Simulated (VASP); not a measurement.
Input:

```
MnAs
1.0
    1.86000    -3.22161     0.00000
    1.86000     3.22161     0.00000
    0.00000     0.00000     5.70000
Mn As
2 2
Direct
  0.00000   0.00000   0.50000
  0.00000   0.00000   0.00000
  0.33333   0.66667   0.25000
  0.66667   0.33333   0.75000
```
Starting moments (μB, in the order of the record's atoms Mn Mn As As): 3.5 3.5 0.0 0.0.

All values below come from PBEsol GGA, VASP's PBE PAW potentials (set 64) (plane waves; VASP 6.6.1). Numerical set-up: 300 eV cut-off, 5×5×3 Γ-centred mesh, Fermi-Dirac smearing of 0.10 eV, potentials Mn_pv As.

At this cut-off the stress carries a Pulay error, which pulls relaxed volumes low. The moments were started parallel, and other spin orders were not tried in this run.

**Question.** Predict the cell moment, energy per atom (σ→0), pressure, band gap (on the k-mesh) with the smallest direct gap where there is one.

**Answer.** 
```json
{
  "band gap (on the k-mesh)": "none (metal, semimetal or under 0.01 eV)",
  "cell_moment": "6.44 μB",
  "energy per atom (σ→0)": "-7.553 eV/atom",
  "pressure": "-8.39 GPa"
}
```

**Question.** Give the moment on each site (PAW-sphere projection).

**Answer.** 
```json
[
 {"site": "Mn1", "moment (μB)": "3.23"},
 {"site": "Mn2", "moment (μB)": "3.23"},
 {"site": "As3", "moment (μB)": "-0.11"},
 {"site": "As4", "moment (μB)": "-0.11"}
]
```

The absolute energy has meaning only against runs of the same code, potentials and settings.

The structure is a typed MnAs crystal. The cell was not relaxed at this level. The k-mesh is coarse (spacing up to 0.39 per Å, 2π included), so the numbers may not be converged in it.
